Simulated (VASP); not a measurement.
Given:

```
CELL_PARAMETERS angstrom
      0.00000     2.01437     2.01437
      2.01437     0.00000     2.01437
      2.01437     2.01437     0.00000
ATOMIC_POSITIONS crystal
  V  0.00000 0.00000 0.00000
  N  0.50000 0.50000 0.50000
```

The numbers are results of AM05 GGA, VASP's PBE PAW potentials (set 64) (plane waves; VASP), not measurements. Run with 520 eV cut-off, 15×15×15 Γ-centred mesh, first-order Methfessel-Paxton smearing of 0.10 eV, potentials V_sv N.

### Question
Give the stress tensor in GPa (positive for a compressed cell).

### Answer

```
11.17   0.00   0.00
 0.00  11.17   0.00
 0.00   0.00  11.17
```
The pressure is its mean diagonal, 11.17 GPa.

The compound is VN in the rock salt structure, which distorts at low temperature. This cell is one point of a volume scan, at 0.97 of the reference volume. The run is not spin-polarised, so no magnetic state was tried. VASP warned that the highest band is occupied, so more bands are needed.
